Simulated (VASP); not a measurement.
Output of a VASP run:

OUTCAR:
```
 ion  position               nearest neighbor table
   1  0.000  0.500  0.500-   2 2.68   3 2.68   4 2.68   3 2.68   4 2.68   2 2.68   4 2.68   4 2.68
                             2 2.68   3 2.68   3 2.68   2 2.68
   2  0.500  0.000  0.500-   1 2.68   3 2.68   4 2.68   3 2.68   4 2.68   1 2.68   3 2.68   3 2.68
                             1 2.68   4 2.68   4 2.68   1 2.68
   3  0.500  0.500  0.000-   1 2.68   2 2.68   4 2.68   1 2.68   2 2.68   2 2.68   4 2.68   2 2.68
                             1 2.68   4 2.68   1 2.68   4 2.68
   4  0.000  0.000  0.000-   1 2.68   2 2.68   3 2.68   1 2.68   2 2.68   1 2.68   3 2.68   1 2.68
                             2 2.68   3 2.68   2 2.68   3 2.68
  LATTYP: Found a simple cubic cell.
 ALAT       =     3.7867693001
 Subroutine PRICEL returns:
 Original cell was already a primitive cell.
 Subroutine GETGRP returns: Found 48 space group operations
The static configuration has the point symmetry O_h .
The dynamic configuration has the point symmetry O_h .
 Subroutine INISYM returns: Found 48 space group operations
 Subroutine IBZKPT returns following result:
 Found     35 irreducible k-points:

 Following reciprocal coordinates:
            Coordinates               Weight
  0.000000  0.000000  0.000000      1.000000
  0.125000  0.000000  0.000000      6.000000
  0.250000  0.000000  0.000000      6.000000
  0.375000  0.000000  0.000000      6.000000
  0.500000  0.000000  0.000000      3.000000
  0.125000  0.125000  0.000000     12.000000
  0.250000  0.125000  0.000000     24.000000
  0.375000  0.125000  0.000000     24.000000
  0.500000  0.125000  0.000000     12.000000
  0.250000  0.250000  0.000000     12.000000
  0.375000  0.250000  0.000000     24.000000
  0.500000  0.250000  0.000000     12.000000
  0.375000  0.375000  0.000000     12.000000
  0.500000  0.375000  0.000000     12.000000
  0.500000  0.500000  0.000000      3.000000
  0.125000  0.125000  0.125000      8.000000
  0.250000  0.125000  0.125000     24.000000
  0.375000  0.125000  0.125000     24.000000
  0.500000  0.125000  0.125000     12.000000
  0.250000  0.250000  0.125000     24.000000
  0.375000  0.250000  0.125000     48.000000
  0.500000  0.250000  0.125000     24.000000
  0.375000  0.375000  0.125000     24.000000
  0.500000  0.375000  0.125000     24.000000
  0.500000  0.500000  0.125000      6.000000
  0.250000  0.250000  0.250000      8.000000
  0.375000  0.250000  0.250000     24.000000
  0.500000  0.250000  0.250000     12.000000
  0.375000  0.375000  0.250000     24.000000
  0.500000  0.375000  0.250000     24.000000
  0.500000  0.500000  0.250000      6.000000
  0.375000  0.375000  0.375000      8.000000
  0.500000  0.375000  0.375000     12.000000
  0.500000  0.500000  0.375000      6.000000
  0.500000  0.500000  0.500000      1.000000
   k-points           NKPTS =     35   k-points in BZ     NKDIM =     35   number of bands    NBANDS=     26
   number of dos      NEDOS =    301   number of ions     NIONS =      4
   total plane-waves  NPLWV =  21952
   dimension x,y,z NGX =    28 NGY =   28 NGZ =   28
   dimension x,y,z NGXF=    56 NGYF=   56 NGZF=   56
   ions per type =               3   1
   PREC   = accura    normal or accurate (medium, high low for compatibility)
   ISTART =      0    job   : 0-new  1-cont  2-samecut
   ICHARG =      2    charge: 1-file 2-atom 10-const
   ISPIN  =      1    spin polarized calculation?
   LNONCOLLINEAR =      F non collinear calculations
   LSORBIT =      F    spin-orbit coupling
   INIWAV =      1    electr: 0-lowe 1-rand  2-diag
   ENCUT  =  520.0 eV  38.22 Ry    6.18 a.u.   7.04  7.04  7.04*2*pi/ulx,y,z
   NELM   =    100;   NELMIN=  2; NELMDL= -5     # of ELM steps
   EDIFF  = 0.1E-06   stopping-criterion for ELM
   LREAL  =      F    real-space projection
   NLSPLINE    = F    spline interpolate recip. space projectors
   LMAXMIX     =    6 max onsite mixed and CHGCAR
   VOSKOWN=      0    Vosko Wilk Nusair interpolation
   EDIFFG = 0.1E-05   stopping-criterion for IOM
   NSW    =      0    number of steps for IOM
   NBLOCK =      1;   KBLOCK =      1    inner block; outer block
...
```

### OSZICAR
```
       N       E                     dE             d eps       ncg     rms          rms(c)
DAV:   1     0.352543877567E+03    0.35254E+03   -0.20655E+04  1892   0.270E+03
DAV:   2     0.160655510665E+02   -0.33648E+03   -0.32733E+03  1820   0.442E+02
DAV:   3    -0.178208482766E+02   -0.33886E+02   -0.32310E+02  2432   0.176E+02
DAV:   4    -0.188628317434E+02   -0.10420E+01   -0.10334E+01  2586   0.338E+01
DAV:   5    -0.188726211319E+02   -0.97894E-02   -0.97797E-02  2686   0.297E+00    0.160E+01
DAV:   6    -0.173668865118E+02    0.15057E+01   -0.32431E+01  2110   0.129E+02    0.819E+00
DAV:   7    -0.159143338972E+02    0.14526E+01   -0.83399E+00  2274   0.954E+01    0.470E+00
DAV:   8    -0.159264403974E+02   -0.12107E-01   -0.56817E-01  2328   0.782E+00    0.323E+00
DAV:   9    -0.159297801335E+02   -0.33397E-02   -0.34510E-01  2812   0.141E+01    0.196E+00
DAV:  10    -0.158966306929E+02    0.33149E-01   -0.16689E-01  2946   0.113E+01    0.185E-01
DAV:  11    -0.158975381855E+02   -0.90749E-03   -0.15509E-02  2654   0.150E+00    0.235E-01
DAV:  12    -0.158973511708E+02    0.18701E-03   -0.36424E-04  2808   0.275E-01    0.901E-02
DAV:  13    -0.158973037222E+02    0.47449E-04   -0.23266E-04  2626   0.153E-01    0.206E-02
DAV:  14    -0.158973041779E+02   -0.45575E-06   -0.14528E-05  2124   0.416E-02    0.113E-02
DAV:  15    -0.158973041707E+02    0.71987E-08   -0.54640E-07  2058   0.130E-02
   1 F= -.15897304E+02 E0= -.15897052E+02  d E =-.756520E-03
```

### OUTCAR
```
------------------------ aborting loop because EDIFF is reached ----------------------------------------
  FORCE on cell =-STRESS in cart. coord.  units (eV):
  Direction    XX          YY          ZZ          XY          YZ          ZX
  --------------------------------------------------------------------------------------
  Total       -2.7783404     -2.7783404     -2.7783404      0.0000000      0.0000000      0.0000000
  in kB      -81.9765222    -81.9765222    -81.9765222      0.0000000      0.0000000      0.0000000
  external PRESSURE =     -81.9765222 kB  Pullay stress =       0.0000000 kB
  volume of cell :       54.30
      direct lattice vectors                 reciprocal lattice vectors
     3.786769300  0.000000000  0.000000000     0.264077350  0.000000000  0.000000000
     0.000000000  3.786769300  0.000000000     0.000000000  0.264077350  0.000000000
     0.000000000  0.000000000  3.786769300     0.000000000  0.000000000  0.264077350
  FREE ENERGIE OF THE ION-ELECTRON SYSTEM (eV)
  ---------------------------------------------------
  free  energy   TOTEN  =       -15.8973041707 eV

  energy  without entropy=      -15.8965476509  energy(sigma->0) =      -15.89705200
```
(Selected blocks of OUTCAR.)

File POSCAR:
```
Cu3Au
1
    3.7867693001     0.0000000000     0.0000000000
    0.0000000000     3.7867693001     0.0000000000
    0.0000000000     0.0000000000     3.7867693001
Cu Au
3 1
Direct
  0.0000000000   0.5000000000   0.5000000000
  0.5000000000   0.0000000000   0.5000000000
  0.5000000000   0.5000000000   0.0000000000
  0.0000000000   0.0000000000   0.0000000000
```

### Question
Reconstruct the remaining input files.

### Answer
This is not unique; one that fits is the input of the run itself, AM05 GGA, plane waves, VASP's PBE PAW potentials (set 64).

KPOINTS:
```
kpoints
0
G
8 8 8
```

### INCAR
```
SYSTEM = Cu3Au
PREC = Accurate; ENCUT = 520; LREAL = .False.
LASPH = .True.
EDIFF = 1E-7; NELM = 100; ALGO = Normal
LMAXMIX = 6
ISMEAR = 1; SIGMA = 0.1
GGA = AM
ISIF = 2
LWAVE = .False.; LCHARG = .False.
```

POTCAR, in this order: Cu Au (PBE.64 set). Program: vasp_std.

The compound is Cu3Au in the L1_2 structure. This cell is one point of a volume scan, at 1.06 of the reference volume.
